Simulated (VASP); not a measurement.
# YSi2 (P6/mmm) in VASP: elastic constants with PBEsol

Aim: the elastic constants of YSi2 with PBEsol.

Program: VASP 6.6.1. These are calculated values, not measurements. Logs are shortened: lines on timing, memory, paths and dates and some standing lists are left out, and cuts for length are marked.

## Step 1: The cell of the first run

It takes space group P6/mmm (No. 191, hexagonal). Conventional cell: a = 4.075 Å, b = 4.075 Å, c = 3.883 Å, α = 90.00°, β = 90.00°, γ = 120.00°. Y (site symmetry 6/mmm) has 12 Si at 3.05 Å and 8 Y at 3.88 to 4.08 Å within 4.1 Å. Si (site symmetry -6m2) has 3 Si at 2.35 Å and 6 Y at 3.05 Å within 3.1 Å.

## Step 2: Elastic constants, PBEsol

Contents of INCAR:

```
SYSTEM = YSi2
ALGO = Normal
EDIFF = 1E-8
ENCUT = 600
GGA = PS
IBRION = 6
ISIF = 3
ISMEAR = 0
LASPH = .True.
LCHARG = .True.
LREAL = .False.
LWAVE = .False.
NELM = 80
NFREE = 2
NSW = 1
POTIM = 0.015
PREC = Accurate
SIGMA = 0.05
```

Contents of KPOINTS:

```
k-points
0
Gamma
  10 10 8
  0 0 0
```

Contents of POSCAR:

```
YSi2
1.0
    4.0751285066      0.0000000000      0.0000000000
   -2.0375642533      3.5291648104      0.0000000000
    0.0000000000      0.0000000000      3.8832122667
Y Si
1 2
Direct
    0.0000000000      0.0000000000      0.0000000000
    0.3333333333      0.6666666667      0.5000000000
    0.6666666667      0.3333333333      0.5000000000
```

Potentials or basis: VASP PAW PBE potentials, release 64 (Y_sv, Si).

Run with:

```sh
$ cat potpaw_PBE.64/Y_sv/POTCAR potpaw_PBE.64/Si/POTCAR > POTCAR
$ mpirun -np 1 vasp_std > vasp.out
```

OUTCAR:

```text
SYSTEM = YSi2
   EDIFF = 1E-8
   ENCUT = 600
   GGA = PS
   IBRION = 6
   ISIF = 3
   ISMEAR = 0
   LASPH = .True.
   LREAL = .False.
   NELM = 80
   NFREE = 2
   NSW = 1
   POTIM = 0.015
   PREC = Accurate

 ion  position               nearest neighbor table
   1  0.000  0.000  0.000-   2 3.05   3 3.05   2 3.05   3 3.05   2 3.05   2 3.05   3 3.05   3 3.05
                             3 3.05   3 3.05   2 3.05   2 3.05
   2  0.333  0.667  0.500-   3 2.35   3 2.35   3 2.35   1 3.05   1 3.05   1 3.05   1 3.05   1 3.05
                             1 3.05
   3  0.667  0.333  0.500-   2 2.35   2 2.35   2 2.35   1 3.05   1 3.05   1 3.05   1 3.05   1 3.05
                             1 3.05

  LATTYP: Found a hexagonal cell.
 ALAT       =     4.0751285066
 C/A-ratio  =     0.9529054754

  Lattice vectors:

 A1 = (   4.0751285066,   0.0000000000,   0.0000000000)
 A2 = (  -2.0375642533,   3.5291648104,   0.0000000000)
 A3 = (   0.0000000000,   0.0000000000,   3.8832122667)

Analysis of symmetry for initial positions (statically):
=====================================================================
 Subroutine PRICEL returns:
 Original cell was already a primitive cell.

 Routine SETGRP: Setting up the symmetry group for a
 hexagonal supercell.

 Subroutine GETGRP returns: Found 24 space group operations
 (whereof 24 operations were pure point group operations)
 out of a pool of 24 trial point group operations.

The static configuration has the point symmetry D_6h.

Analysis of symmetry for dynamics (positions and initial velocities):
=====================================================================
 Subroutine PRICEL returns:
 Original cell was already a primitive cell.

 Routine SETGRP: Setting up the symmetry group for a
 hexagonal supercell.

 Subroutine GETGRP returns: Found 24 space group operations
 (whereof 24 operations were pure point group operations)
 out of a pool of 24 trial point group operations.

The dynamic configuration has the point symmetry D_6h.

 Subroutine INISYM returns: Found 24 space group operations
 (whereof 24 operations are pure point group operations),
 and found     1 'primitive' translations

----------------------------------------------------------------------------------------

                                     Primitive cell

  volume of cell :      55.8476

  direct lattice vectors                    reciprocal lattice vectors
     4.075128507  0.000000000  0.000000000     0.245391035  0.141676580  0.000000000
    -2.037564253  3.529164810  0.000000000     0.000000000  0.283353160  0.000000000
     0.000000000  0.000000000  3.883212267     0.000000000  0.000000000  0.257518758

  length of vectors
     4.075128507  4.075128507  3.883212267     0.283353160  0.283353160  0.257518758

  position of ions in fractional coordinates (direct lattice)
     0.000000000  0.000000000  0.000000000
     0.333333333  0.666666667  0.500000000
     0.666666667  0.333333333  0.500000000

  ion indices of the primitive-cell ions
   primitive index   ion index
                 1           1
                 2           2
                 3           3

----------------------------------------------------------------------------------------

 KPOINTS: k-points

Automatic generation of k-mesh.
 Grid dimensions read from file:
 generate k-points for:   10   10    8

 Generating k-lattice:
[... 119 lines left out ...]
  -------------------------------------------------------------------------------------
  Total        0.0249899      0.0249899     -0.0079673      0.0000000      0.0000000      0.0000000
  in kB        0.7169187      0.7169187     -0.2285697      0.0000000      0.0000000      0.0000000
  external PRESSURE =       0.4017559 kB  Pullay stress =       0.0000000 kB
[... 92 lines left out ...]
  FREE ENERGIE OF THE ION-ELECTRON SYSTEM (eV)
  ---------------------------------------------------
  free  energy   TOTEN  =       -20.1609887880 eV

  energy  without entropy=      -20.1583235428  energy(sigma->0) =      -20.15965617

[... ionic steps 4 to 18 ...]

--------------------------------------- Ionic step       19  -------------------------------------------

 number of electron      19.0000000 magnetization

------------------------ aborting loop because EDIFF is reached ----------------------------------------
[... 69 lines left out ...]
--------------------------------------- Ionic step       21  -------------------------------------------

 number of electron      19.0000000 magnetization

 Free energy of the ion-electron system (eV)
  ---------------------------------------------------
  ext. energy  EPLUGINS =         0.00000000
  ---------------------------------------------------
  free energy    TOTEN  =       -20.16531634 eV

  energy without entropy =      -20.16307106  energy(sigma->0) =      -20.16419370

 E-fermi :   7.1807     XC(G=0): -10.7700

 val. band max:        7.1734803544   @ k =   0.3000   0.0000   0.2500
 cond. band min:       7.1900694755   @ k =  -0.0000   0.3000   0.2500
 fundamental gap:      0.0165891211
 Fermi energy:         7.1806844211

 k-point     1 :       0.0000    0.0000    0.0000
  band No.  band energies     occupation
      1     -35.2647      2.00000
      2     -15.2982      2.00000
      3     -15.2982      2.00000
      4     -15.2881      2.00000
      5      -4.9659      2.00000
      6       3.6744      2.00000
      7       3.6744      2.00000
      8       5.2210      2.00000
      9       5.7621      2.00000
     10       5.8936      2.00000
     11       8.2278      0.00000
     12       8.2278      0.00000
     13       9.8088      0.00000
[... 354 lines left out ...]
  band No.  band energies     occupation
      1     -35.2534      2.00000
      2     -15.4658      2.00000
      3     -15.3450      2.00000
      4     -15.2902      2.00000
      5      -2.6466      2.00000
      6      -1.2218      2.00000
      7       2.5459      2.00000
      8       4.7486      2.00000
      9       5.2747      2.00000
     10       7.1931      0.72524
     11       9.1120      0.00000
     12       9.6582      0.00000
     13      10.3992      0.00000

 [... further k-points ...]

------------------------ aborting loop because EDIFF is reached ----------------------------------------

  FORCE on cell =-STRESS in cart. coord.  units (eV):
  Direction    XX          YY          ZZ          XY          YZ          ZX
  --------------------------------------------------------------------------------------
  -------------------------------------------------------------------------------------
  Total        0.0252396      0.0252396     -0.0045033      0.0000000      0.0000000      0.0000000
  in kB        0.7240848      0.7240848     -0.1291916      0.0000000      0.0000000      0.0000000
  external PRESSURE =       0.4396594 kB  Pullay stress =       0.0000000 kB
[... 18 lines left out ...]
  FREE ENERGIE OF THE ION-ELECTRON SYSTEM (eV)
  ---------------------------------------------------
  free  energy   TOTEN  =       -20.1653163390 eV

  energy  without entropy=      -20.1630710628  energy(sigma->0) =      -20.16419370

 INTERNAL STRAIN TENSORS FROM STRAINED CELLS
 ============================================

 INTERNAL STRAIN TENSOR FOR ION    1 for displacements in x,y,z  (eV/Angst):
          X           Y           Z          XY          YZ          ZX
  --------------------------------------------------------------------------------
  x     0.00000    -0.00000    -0.00000    -0.00000    -0.00000    -0.00000
  y    -0.00000     0.00000     0.00000     0.00000     0.00000     0.00000
  z     0.00000     0.00000    -0.00000     0.00000     0.00000     0.00000

 INTERNAL STRAIN TENSORS FROM DISPLACED ATOMS
 ============================================

 INTERNAL STRAIN TENSOR FOR ION    1 for displacements in x,y,z  (eV/Angst):
          X           Y           Z          XY          YZ          ZX
  --------------------------------------------------------------------------------
  x     0.00000     0.00000     0.00000     0.00000     0.00000     0.00000
  y     0.00000     0.00000     0.00000     0.00000     0.00000     0.00000
  z     0.00000     0.00000     0.00000     0.00000     0.00000     0.00000

 INTERNAL STRAIN TENSOR FOR ION    3 for displacements in x,y,z  (eV/Angst):
          X           Y           Z          XY          YZ          ZX
  --------------------------------------------------------------------------------
  x     0.00000    -0.00000     0.00000     5.40662     0.00000     0.00000
  y     5.40662    -5.40662     0.00000     0.00000     0.00000     0.00000
  z     0.00000     0.00000     0.00000     0.00000    -0.00000     0.00000

 Eigenvectors and eigenvalues of the dynamical matrix
 ----------------------------------------------------

   1 f  =   12.146600 THz    76.319336 2PiTHz  405.166949 cm-1    50.234277 meV
             X         Y         Z           dx          dy          dz
      0.000000  0.000000  0.000000     0.000000    0.000000    0.000000
     -0.000000  2.352777  1.941606     0.707107    0.000067    0.000000
      2.037564  1.176388  1.941606    -0.707107   -0.000067    0.000000
[... 43 lines left out ...]
   9 f/i=    0.001894 THz     0.011899 2PiTHz    0.063172 cm-1     0.007832 meV
             X         Y         Z           dx          dy          dz
      0.000000  0.000000  0.000000    -0.585645    0.519123    0.000000
     -0.000000  2.352777  1.941606    -0.329405    0.291989    0.000000
      2.037564  1.176388  1.941606    -0.329405    0.291989    0.000000

--------------------------------------------------------------------------------------------------------

 ELASTIC MODULI CONTR FROM IONIC RELAXATION (kBar)
 Direction    XX          YY          ZZ          XY          YZ          ZX
 --------------------------------------------------------------------------------
 XX         -98.9249     98.9249      0.0000     -0.0000     -0.0000      0.0000
 YY          98.9249    -98.9249      0.0000      0.0000      0.0000      0.0000
 ZZ           0.0000      0.0000      0.0000      0.0000      0.0000      0.0000
 XY          -0.0000      0.0000      0.0000    -98.9249     -0.0000      0.0000
 YZ          -0.0000      0.0000      0.0000     -0.0000     -0.0000      0.0000
 ZX           0.0000      0.0000      0.0000      0.0000      0.0000      0.0000
 --------------------------------------------------------------------------------

 TOTAL ELASTIC MODULI (kBar)
 Direction    XX          YY          ZZ          XY          YZ          ZX
 --------------------------------------------------------------------------------
 XX        1089.6219   1316.2913    553.8198     -0.0000      0.0000     -0.0000
 YY        1316.2913   1089.6219    553.8198      0.0000      0.0000     -0.0000
 ZZ         553.8198    553.8198   1354.2173      0.0000     -0.0000      0.0000
 XY          -0.0000      0.0000      0.0000   -113.3347     -0.0000      0.0000
 YZ           0.0000      0.0000      0.0000     -0.0000    488.8478      0.0000
 ZX           0.0000     -0.0000     -0.0000      0.0000      0.0000    488.8479
 --------------------------------------------------------------------------------
```

Wall time 64 min (1 thread of Intel Xeon 8259CL, shared host); peak memory 0.57 GiB.

What came out:

```yaml
Voigt_bulk_modulus: 93 GPa
Highest_phonon_frequency_at_Γ: 405 cm⁻¹
```

Phonon frequencies in cm⁻¹ (negative: imaginary):
| q point | frequencies |
| --- | --- |
| (0.000, 0.000, 0.000) | 0 0 0 146 174 174 269 405 405 |

Elastic tensor in Voigt notation (GPa, in the Cartesian axes of the cell as first typed):
```
109 132  55   0   0   0
132 109  55   0   0   0
 55  55 135   0   0   0
  0   0   0  49   0   0
  0   0   0   0  49   0
  0   0   0   0   0 -11
```

Clamped-ion elastic tensor (GPa):
```
119 122  55   0   0   0
122 119  55   0   0   0
 55  55 135   0   0   0
  0   0   0  49   0   0
  0   0   0   0  49   0
  0   0   0   0   0  -1
```

Caveat: the elastic tensor has a negative eigenvalue, so either the cell is unstable as it stands or the mesh is too thin; the PAW data sets were made with another functional, which shifts forces and pressure a little.
